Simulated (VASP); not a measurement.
Input of a VASP 6.6.1 run:

Contents of INCAR:

```
SYSTEM = TaSeS
PREC = Accurate
ENCUT = 520
EDIFF = 1E-6
ISMEAR = 0
SIGMA = 0.1
LREAL = .False.
LASPH = .True.
NELM = 80
ALGO = Fast
ISIF = 2
LWAVE = .False.
LCHARG = .False.
LDIPOL = .True.
IDIPOL = 3
DIPOL = 0.5 0.5 0.500
GGA = PE
IVDW = 12
NBANDS = 18
```

File KPOINTS:

```
Automatic mesh
0
Gamma
  15 15 1
  0 0 0
```

The input POSCAR:

```
TaSeS
1.0
    3.3748481083      0.0000000000      0.0000000000
   -1.6874240542      2.9227041957      0.0000000000
    0.0000000000      0.0000000000     32.0000000000
Ta S Se
1 1 1
Direct
    0.0000000000      0.0000000000      0.5022440481
    0.3333333333      0.6666666667      0.5495197522
    0.3333333333      0.6666666667      0.4482361998
```

Potentials or basis: VASP PAW PBE potentials, release 64 (Ta_pv, S, Se).

Run with:

```sh
$ cat potpaw_PBE.64/Ta_pv/POTCAR potpaw_PBE.64/S/POTCAR potpaw_PBE.64/Se/POTCAR > POTCAR
$ mpirun -np 1 vasp_std > vasp.out
```

Question: Predict the largest force.

Answer: 0.036 eV/Å.

Question: Predict the band gap on the k mesh.

Answer: None (metal or under the smearing width).

Question: What does it give for the dispersion energy per atom?

Answer: -0.302 eV.

Forces in eV/Å, atoms in the order of the input:
```
Ta   0.000  0.000  0.025
S    0.000  0.000  0.010
Se   0.000  0.000 -0.036
```

Spin-orbit coupling is left out, which matters for the levels of Ta.

Run time: the PBE+D3(BJ) single point behind this (3 atoms in its input) took 5 min on one MPI rank of Intel Xeon Platinum 8488C (Sapphire Rapids). The host was shared with other jobs.
